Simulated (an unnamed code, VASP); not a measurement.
One calculation of KBeCl3, two programs

```xyz
5
Lattice="4.9542 0.0000 0.0000 0.0000 4.9542 0.0000 0.0000 0.0000 4.9542" Properties=species:S:1:pos:R:3 pbc="T T T"
K     0.0000    0.0000    0.0000
Be    2.4771    2.4771    2.4771
Cl    2.4771    0.0000    0.0000
Cl    0.0000    2.4771    0.0000
Cl    0.0000    0.0000    2.4771
```

Change from the starting cell: species swapped into the Lu3PbC type (Pm-3m, No. 221).

Alike in both runs: task relaxation of cell and atoms; functional PBE; k mesh 4 × 4 × 4; occupations gaussian, width 0.1 eV; no spin polarisation.

|  | VASP | unnamed code |
| --- | --- | --- |
| version | VASP 6.6.1 | unnamed code |
| potentials or method | VASP PAW PBE potentials, release 64 (K_sv, Be, Cl) | scalar-relativistic, plane waves, PAW |
| plane-wave cutoff (eV) | 600 | 420 |
| valence electrons in the cell | 32 | 32 |

The unnamed code gave:

* gap on the k mesh at the Fermi level, each at its own relaxed structure (eV): none
* relaxed volume (Å³/atom): 36.53
* relaxed cell length with the largest relative difference (Å): 5.674
* energy change over the relaxation (meV/atom): -305

Estimate VASP's values.

gap on the k mesh at the Fermi level, each at its own relaxed structure (eV): none; relaxed volume (Å³/atom): 37.73; relaxed cell length with the largest relative difference (Å): 5.735; energy change over the relaxation (meV/atom): -315.

A gap of «none» marks a metal or a gap that the smearing closes.

Caveats: the volume moved by over 15 %.

Cost of the runs:

|  | VASP | unnamed code |
| --- | --- | --- |
| wall time | not given | 15 s |
| run on | 1 core | 1 thread |
| processor | AMD EPYC 7R43 (Zen 3) | Arm Neoverse V1 |
| launch command | `mpirun -np 1 vasp_std > vasp.out` | `dft run input.yaml --threads 1 --pin off --max-ram 2048MiB --backend cpu --events-out ev --progress --plain --runs-dir out` |

Each time is that of a single run on a shared host, so it is rough. The unnamed code's time covers its whole relaxation, of 6 steps. The unnamed code was a development build. These times show the scale of the cost.
